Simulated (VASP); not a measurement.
# A VASP study of PbO (Litharge) (LDA): structure first, properties next, part 4 of 5

Aim: relax PbO (Litharge), then compute properties on the relaxed cell. The start is a cell from a database of measured crystal structures.

VASP 6.6.1, plane waves and PAW; the level of theory is named at each step.

So far, gap on the k-mesh (eV): step 3 (full relaxation (LDA)) 1.51; step 7 (total and projected DOS (LDA)) 1.28. The relaxed cell has a = 3.946, c = 4.875 Å (conventional setting).

## Step 9: Bands along the symmetry lines (LDA + SOC)

This step: LDA, spin-orbit coupling; plane waves and PAW (Pb_d, O) (VASP 6.6.1).

Levels along the symmetry lines show where the bands peak and cross; KPOINTS_OPT computes them in the converged potential. Spin-orbit coupling needs spinors and the noncollinear program, where each band holds one electron.

Input file INCAR:

```
SYSTEM = PbO
PREC = Accurate
ENCUT = 520
EDIFF = 1E-06
NELM = 100
ISMEAR = 0
SIGMA = 0.05
LREAL = .FALSE.
ALGO = Normal
GGA = CA
LNONCOLLINEAR = .TRUE.
MAGMOM = 0 0 0 0 0 0 0 0 0 0 0 0
NBANDS = 52
GGA_COMPAT = .FALSE.
LASPH = .TRUE.
LSORBIT = .TRUE.
LORBIT = 11
LWAVE = .FALSE.
LCHARG = .FALSE.
KPAR = 4
```

Input file POSCAR:

```
PbO
1.0
    3.9456408187      0.0000000000      0.0000000000
    0.0000000000      3.9456408187      0.0000000000
    0.0000000000      0.0000000000      4.8752987077
Pb O
2 2
Direct
    0.0000000000      0.5000000000      0.7576183927
    0.5000000000      0.0000000000      0.2423816073
    0.5000000000      0.5000000000      0.0000000000
    0.0000000000      0.0000000000      0.0000000000
```

Input file KPOINTS:

```
Automatic mesh
0
Gamma
4 4 3
0 0 0
```

Input file KPOINTS_OPT:

```
Line mode
16
Line-mode
Reciprocal
  0.00000000   0.00000000   0.00000000 GAMMA
  0.00000000   0.50000000   0.00000000 X

  0.00000000   0.50000000   0.00000000 X
  0.50000000   0.50000000   0.00000000 M

  0.50000000   0.50000000   0.00000000 M
  0.00000000   0.00000000   0.00000000 GAMMA

  0.00000000   0.00000000   0.00000000 GAMMA
  0.00000000   0.00000000   0.50000000 Z

  0.00000000   0.00000000   0.50000000 Z
  0.00000000   0.50000000   0.50000000 R

  0.00000000   0.50000000   0.50000000 R
  0.50000000   0.50000000   0.50000000 A

  0.50000000   0.50000000   0.50000000 A
  0.00000000   0.00000000   0.50000000 Z

  0.00000000   0.50000000   0.00000000 X
  0.00000000   0.50000000   0.50000000 R

  0.50000000   0.50000000   0.00000000 M
  0.50000000   0.50000000   0.50000000 A
```

Potentials, in the order of the species: Pb_d and O (LDA family, release 64).

On the command line:

```
> mpirun -np 4 vasp_ncl
```

The program printed:

```text
[... set-up lines as in an earlier step ...]
 entering main loop
       N       E                     dE             d eps       ncg     rms          rms(c)
DAV:   1     0.550298807914E+03    0.55030E+03   -0.18841E+04  1248   0.187E+03
DAV:   2     0.695457808187E+02   -0.48075E+03   -0.45479E+03  1284   0.527E+02
DAV:   3    -0.220140835996E+02   -0.91560E+02   -0.86043E+02  1552   0.247E+02
DAV:   4    -0.291838421648E+02   -0.71698E+01   -0.70734E+01  1668   0.699E+01
DAV:   5    -0.293345460163E+02   -0.15070E+00   -0.15043E+00  1620   0.120E+01    0.117E+01
DAV:   6    -0.253577341682E+02    0.39768E+01   -0.14274E+01  1944   0.432E+01    0.499E+00
DAV:   7    -0.252326706717E+02    0.12506E+00   -0.25757E+00  1696   0.145E+01    0.247E+00
DAV:   8    -0.251896694824E+02    0.43001E-01   -0.55336E-01  1792   0.533E+00    0.755E-01
DAV:   9    -0.251716206550E+02    0.18049E-01   -0.29488E-02  1928   0.292E+00    0.173E-01
DAV:  10    -0.251724346913E+02   -0.81404E-03   -0.84642E-03  1616   0.789E-01    0.105E-01
DAV:  11    -0.251726620457E+02   -0.22735E-03   -0.62237E-04  2092   0.283E-01    0.729E-02
DAV:  12    -0.251725386793E+02    0.12337E-03   -0.40619E-04  1932   0.312E-01    0.189E-02
DAV:  13    -0.251725383227E+02    0.35654E-06   -0.62841E-05  1692   0.727E-02    0.137E-02
DAV:  14    -0.251725372190E+02    0.11037E-05   -0.80215E-06  1684   0.221E-02    0.694E-03
DAV:  15    -0.251725366463E+02    0.57277E-06   -0.66381E-07   760   0.795E-03
   1 F= -.25172537E+02 E0= -.25172537E+02  d E =-.173793E-15  mag=     0.0000     0.0000    -0.0000
 Start KPOINTS_OPT (optional k-point list driver)
k-point batch [1-12\144]
       N       E                     dE             ncg
DAV:   1     0.391029642965E+04    0.11607E+04     1248
DAV:   2    -0.167800756949E+04   -0.55883E+04     1248
DAV:   3    -0.270384628704E+04   -0.10258E+04     1492
DAV:   4    -0.279051010258E+04   -0.86664E+02     1664
DAV:   5    -0.279312244169E+04   -0.26123E+01     1624
DAV:   6    -0.279324762303E+04   -0.12518E+00     1716
DAV:   7    -0.279325536672E+04   -0.77437E-02     1852
DAV:   8    -0.279325555127E+04   -0.18455E-03     1844
DAV:   9    -0.279325555422E+04   -0.29465E-05     1376
DAV:  10    -0.279325555438E+04   -0.15838E-06     1008
[...]
k-point batch [133-144\144]
       N       E                     dE             ncg
DAV:   1     0.374326832734E+04   -0.13617E+05     1248
DAV:   2    -0.179463754408E+04   -0.55379E+04     1288
DAV:   3    -0.273834034947E+04   -0.94370E+03     1556
DAV:   4    -0.281419033790E+04   -0.75850E+02     1592
DAV:   5    -0.281636380221E+04   -0.21735E+01     1576
DAV:   6    -0.281646714315E+04   -0.10334E+00     1600
DAV:   7    -0.281647341520E+04   -0.62720E-02     1768
DAV:   8    -0.281647359873E+04   -0.18354E-03     1660
DAV:   9    -0.281647360141E+04   -0.26795E-05     1396
DAV:  10    -0.281647360157E+04   -0.16419E-06      892
```

Wall time 5.5 min (4 MPI ranks of Intel Xeon Platinum 8488C (Sapphire Rapids), shared host); peak memory 1.5 GiB; 22 min of CPU time.

OUTCAR, selected parts (step 9):

```text
   k-points           NKPTS =     12   k-points in BZ     NKDIM =     12   number of bands    NBANDS=     52

   NELECT =      40.0000    total number of electrons

 E-fermi :   5.5477

 k-point     1 :       0.0000    0.0000    0.0000
  band No.  band energies     occupation
    ...
     36       3.4436      1.00000
     37       3.5468      1.00000
     38       3.5468      1.00000
     39       5.2792      1.00000
     40       5.2792      1.00000
     41       7.6464      0.00000
     42       7.6464      0.00000
     43       9.9359      0.00000
     44       9.9359      0.00000
     45      10.5112      0.00000
    ...

  Total       -0.1267088     -0.1267088     -0.0174796      0.0000000      0.0000000      0.0000000
  in kB       -2.6747374     -2.6747374     -0.3689829      0.0000000      0.0000000      0.0000000
  external PRESSURE =      -1.9061526 kB  Pullay stress =       0.0000000 kB

 POSITION                                       TOTAL-FORCE (eV/Angst)
 -----------------------------------------------------------------------------------
      0.00000      1.97282      3.69362         0.000000      0.000000     -0.018250
      1.97282      0.00000      1.18168        -0.000000      0.000000      0.018250
      1.97282      1.97282      0.00000         0.000000      0.000000      0.000000
      0.00000      0.00000      0.00000         0.000000     -0.000000      0.000000
 -----------------------------------------------------------------------------------
    total drift:                                0.000000      0.000000      0.000000

  FREE ENERGIE OF THE ION-ELECTRON SYSTEM (eV)
  ---------------------------------------------------
  free  energy   TOTEN  =       -25.1725366463 eV

  energy  without entropy=      -25.1725366463  energy(sigma->0) =      -25.17253665

 Spin-Orbit-Coupling matrix elements
 Ion:    1  E_soc:     -0.7997624
 Ion:    2  E_soc:     -0.7997624
 Ion:    3  E_soc:     -0.0009910
 Ion:    4  E_soc:     -0.0009910

 magnetization (x)
# of ion       s       p       d       tot
------------------------------------------
    1        0.000  -0.000   0.000  -0.000
    2        0.000  -0.000   0.000  -0.000
    3       -0.000   0.000   0.000  -0.000
    4        0.000   0.000   0.000   0.000
--------------------------------------------------
tot          0.000  -0.000   0.000  -0.000

 magnetization (y)
# of ion       s       p       d       tot
------------------------------------------
    1        0.000   0.000   0.000   0.000
    2        0.000   0.000   0.000   0.000
    3        0.000  -0.000   0.000  -0.000
    4        0.000  -0.000   0.000  -0.000
--------------------------------------------------
tot          0.000  -0.000   0.000  -0.000

 magnetization (z)
# of ion       s       p       d       tot
------------------------------------------
    1        0.000   0.000   0.000   0.000
    2       -0.000   0.000   0.000  -0.000
    3        0.000   0.000   0.000   0.000
    4       -0.000   0.000   0.000   0.000
--------------------------------------------------
tot         -0.000   0.000   0.000   0.000

[... 7 parts as in an earlier step ...]

[... 9 further parts left out ...]
```

LASPH is switched on together with spin-orbit coupling, so the change from the scalar run holds both. VASP adds spin-orbit coupling inside the spheres on scalar-relativistic partial waves, which describe the 6p1/2 states imperfectly, so such gaps can be off by a tenth of an eV or more.

This step gave:

| Item | Value |
| --- | --- |
| SCF cycles | 15 |
| irreducible k-points | 12 |
| free energy (TOTEN) | -25.17 eV |
| Fermi energy | 5.548 eV |
| pressure | -0.1906 GPa |
| least gap on mesh and path | 0.9845 eV |
| least direct gap on mesh and path | 2.171 eV |
| valence top at k | 0.1, 0.1, 0 |
| conduction bottom at k | 0.5, 0.5, 0 |
| least direct gap at k | 0.5, 0.5, 0 |

On-site spin-orbit energy by atom:

```tsv
atom	on-site spin-orbit energy (eV)
Pb1	-0.800
Pb2	-0.800
O3	-0.001
O4	-0.001
```

The electronic bands at the labelled points (eV, zero at the valence-band top; v1 is the highest filled band, c1 the lowest empty one):

```tsv
point	v4	v3	v2	v1	c1	c2	c3	c4
Γ	-1.75	-1.75	-0.02	-0.02	2.35	2.35	4.64	4.64
0.47 of the way	-2.06	-2.06	-0.16	-0.16	3.21	3.21	3.63	3.63
X	-1.79	-1.79	-1.79	-1.79	3.36	3.36	3.36	3.36
0.47 of the way	-1.64	-1.64	-1.51	-1.51	2.53	2.53	2.56	2.56
M	-1.19	-1.19	-1.19	-1.19	0.98	0.98	0.98	0.98
0.53 of the way	-1.45	-1.45	-0.41	-0.41	3.02	3.02	3.50	3.50
Γ	-1.75	-1.75	-0.02	-0.02	2.35	2.35	4.64	4.64
0.53 of the way	-1.76	-1.76	-0.41	-0.41	1.82	1.82	3.80	3.80
Z	-1.77	-1.77	-1.04	-1.04	1.68	1.68	3.43	3.43
0.47 of the way	-1.21	-1.21	-1.02	-1.02	1.99	1.99	2.95	2.95
R	-1.06	-1.06	-1.06	-1.06	3.04	3.04	3.04	3.04
0.47 of the way	-1.57	-1.57	-1.44	-1.44	3.29	3.29	3.34	3.34
A	-1.19	-1.19	-1.19	-1.19	3.26	3.26	3.26	3.26
0.53 of the way	-1.45	-1.45	-1.12	-1.12	2.12	2.12	3.48	3.48
Z	-1.77	-1.77	-1.04	-1.04	1.68	1.68	3.43	3.43
jump to X	-1.79	-1.79	-1.79	-1.79	3.36	3.36	3.36	3.36
0.47 of the way	-1.41	-1.41	-1.41	-1.41	3.21	3.21	3.21	3.21
R	-1.06	-1.06	-1.06	-1.06	3.04	3.04	3.04	3.04
jump to M	-1.19	-1.19	-1.19	-1.19	0.98	0.98	0.98	0.98
0.53 of the way	-1.19	-1.19	-1.19	-1.19	1.96	1.96	1.96	1.96
A	-1.19	-1.19	-1.19	-1.19	3.26	3.26	3.26	3.26
```

Of the projections kept (Pb, O), the largest for each band there; the rest of the weight can lie on other orbitals:

```tsv
point	v4	v3	v2	v1	c1	c2	c3	c4
Γ	O 0.91	O 0.91	O 0.58	O 0.58	Pb 0.79	Pb 0.79	Pb 0.94	Pb 0.94
X	O 0.60	O 0.60	O 0.60	O 0.60	Pb 0.58	Pb 0.58	Pb 0.58	Pb 0.58
M	O 0.97	O 0.97	O 0.97	O 0.97	Pb 0.80	Pb 0.80	Pb 0.80	Pb 0.80
Γ	O 0.91	O 0.91	O 0.58	O 0.58	Pb 0.79	Pb 0.79	Pb 0.94	Pb 0.94
Z	O 0.90	O 0.90	O 0.78	O 0.78	Pb 0.86	Pb 0.86	Pb 0.91	Pb 0.91
R	O 0.69	O 0.69	O 0.69	O 0.69	O 0.58	O 0.58	O 0.58	O 0.58
```

The gap moves by -0.01 eV against LDA, which ran on another mesh.

## Step 10: Starting orbitals for the hybrid

This step: LDA; plane waves and PAW (Pb_d, O) (VASP 6.6.1).

A hybrid converges badly from random orbitals, so a cheap semilocal run writes a WAVECAR on the same mesh first.

Input file INCAR:

```
SYSTEM = PbO
PREC = Accurate
ENCUT = 520
EDIFF = 1E-05
NELM = 100
ISMEAR = 0
SIGMA = 0.05
LREAL = .FALSE.
ALGO = Normal
GGA = CA
NBANDS = 26
LORBIT = 11
LWAVE = .TRUE.
LCHARG = .FALSE.
KPAR = 4
```

POSCAR is that of step 9.

KPOINTS is that of step 9.

On the command line:

```
> mpirun -np 4 vasp_std
```

The program printed:

```text
[... set-up lines as in an earlier step ...]
 entering main loop
       N       E                     dE             d eps       ncg     rms          rms(c)
DAV:   1     0.455999063336E+03    0.45600E+03   -0.20045E+04   624   0.184E+03
DAV:   2     0.329687822103E+02   -0.42303E+03   -0.41022E+03   644   0.470E+02
DAV:   3    -0.261170548746E+02   -0.59086E+02   -0.57529E+02   814   0.192E+02
DAV:   4    -0.286622918857E+02   -0.25452E+01   -0.25318E+01   708   0.413E+01
DAV:   5    -0.287422736951E+02   -0.79982E-01   -0.79942E-01   806   0.781E+00    0.119E+01
DAV:   6    -0.246610961208E+02    0.40812E+01   -0.24091E+01   962   0.427E+01    0.520E+00
DAV:   7    -0.244622345806E+02    0.19886E+00   -0.27557E+00   794   0.127E+01    0.241E+00
DAV:   8    -0.244163463240E+02    0.45888E-01   -0.63091E-01   686   0.535E+00    0.947E-01
DAV:   9    -0.243975491282E+02    0.18797E-01   -0.81630E-02   996   0.260E+00    0.226E-01
DAV:  10    -0.243985139588E+02   -0.96483E-03   -0.12487E-02   780   0.758E-01    0.780E-02
DAV:  11    -0.243983391897E+02    0.17477E-03   -0.17910E-03  1100   0.358E-01    0.623E-02
DAV:  12    -0.243982972614E+02    0.41928E-04   -0.16283E-04   906   0.131E-01    0.368E-02
DAV:  13    -0.243982816107E+02    0.15651E-04   -0.68425E-05   704   0.681E-02    0.693E-03
DAV:  14    -0.243982818760E+02   -0.26528E-06   -0.69529E-06   336   0.382E-02
   1 F= -.24398282E+02 E0= -.24398282E+02  d E =-.213037E-11
 writing wavefunctions
```

It took 10 s on 4 MPI ranks; peak memory 0.64 GiB; 38 s of CPU time.

OUTCAR, selected parts (step 10):

```text
   k-points           NKPTS =     12   k-points in BZ     NKDIM =     12   number of bands    NBANDS=     26

   NELECT =      40.0000    total number of electrons

 E-fermi :   5.5358

 k-point     1 :       0.0000    0.0000    0.0000
  band No.  band energies     occupation
    ...
     16       0.8147      2.00000
     17       3.5114      2.00000
     18       3.5459      2.00000
     19       3.5459      2.00000
     20       5.3154      2.00000
     21       7.8250      0.00000
     22      10.8737      0.00000
     23      10.8737      0.00000
     24      10.9617      0.00000
     25      12.0334      0.00000
    ...

  Total        0.0232271      0.0232271     -0.0079905      0.0000000      0.0000000      0.0000000
  in kB        0.4903075      0.4903075     -0.1686746      0.0000000      0.0000000      0.0000000
  external PRESSURE =       0.2706468 kB  Pullay stress =       0.0000000 kB

 POSITION                                       TOTAL-FORCE (eV/Angst)
 -----------------------------------------------------------------------------------
      0.00000      1.97282      3.69362        -0.000000      0.000000      0.007012
      1.97282      0.00000      1.18168         0.000000      0.000000     -0.007012
      1.97282      1.97282      0.00000        -0.000000     -0.000000      0.000000
      0.00000      0.00000      0.00000        -0.000000      0.000000      0.000000
 -----------------------------------------------------------------------------------
    total drift:                                0.000000      0.000000      0.000000

  FREE ENERGIE OF THE ION-ELECTRON SYSTEM (eV)
  ---------------------------------------------------
  free  energy   TOTEN  =       -24.3982818760 eV

  energy  without entropy=      -24.3982818760  energy(sigma->0) =      -24.39828188

[... 8 parts as in an earlier step ...]

[... 8 further parts left out ...]
```

Numbers from this step:

```yaml
scf_cycles: 14
bands: 26
free_energy_toten: -24.40 eV
fermi_energy: 5.536 eV
pressure: 0.02706 GPa
valence_top_at_k: 0, 0, 0
gap_on_the_k_mesh: 1.020 eV
least_direct_gap_on_the_k_mesh: 2.144 eV
```

The run ends at a pressure of 0.03 GPa, with forces up to 0.0070 eV/Å.

(Part 4 of 5 ends here.)

[Lines on the potential files, build, host, timing and source positions are cut from VASP's logs without a mark.]

[Logs are printed without paths, hosts, clocks, repeated set-up lines and the standing remarks that a program may print on its own settings, such as how far it seeks lower states.]

[Hosts, paths, dates, database ids (printed as entryN), source tags and the programs' standing remarks are cut or masked in the printed files.]

[A measured line is paired with the nearest computed mode of its activity, which favours agreement.]

[In band tables of VASP the shares of atoms and orbitals are scaled to a sum of 1 inside the atoms' spheres.]
